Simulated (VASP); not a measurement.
Runs of VASP 6.6.1 on WSeS. The cell holds a slab with vacuum, 3 atoms: a = 3.538 Å, b = 3.538 Å, c = 32.000 Å, α = 90.00°, β = 90.00°, γ = 120.00°. The cell was built by a generator and needn't be a form met in nature.

```csv
cell,k mesh,smearing,gap on the mesh (eV),largest force (eV/Å)
"P3m1, 115.6 Å³/atom",6 × 6 × 1,gaussian 0.1 eV,0.86,2.63
"P3m1, 95.87 Å³/atom",12 × 12 × 1,gaussian 0.02 eV,1.79,0.04
"P3m1, 95.87 Å³/atom",6 × 6 × 1,gaussian 0.1 eV,1.79,(a)
the lower layer alone in the bilayer's cell,9 × 9 × 1,gaussian 0.05 eV,1.81,0.04
```

Alike in all rows: task single point; level PBE+D3(BJ); potentials or basis VASP PAW PBE potentials, release 64 (W_sv, S, Se); no spin polarisation; cutoff (eV) 520.

**Question.** Fill in the values left out.

**Answer.** (a) 0.05.

Caveats: spin-orbit coupling is left out, which moves the levels of the heavy elements.

A k mesh can miss the band edges, and the runs leave out spin-orbit coupling on Se, W.

Timing: 4 timed runs behind this (PBE+D3(BJ) single point; inputs of 3 atoms) took 50 s to 6.1 min of wall time each, on one MPI rank of AMD EPYC 9R45 (Zen 5) or Intel Xeon Platinum 8259CL (Skylake/Cascade Lake). Launch command: `mpirun -np 1 vasp_std > vasp.out`. The hosts were shared with other jobs.
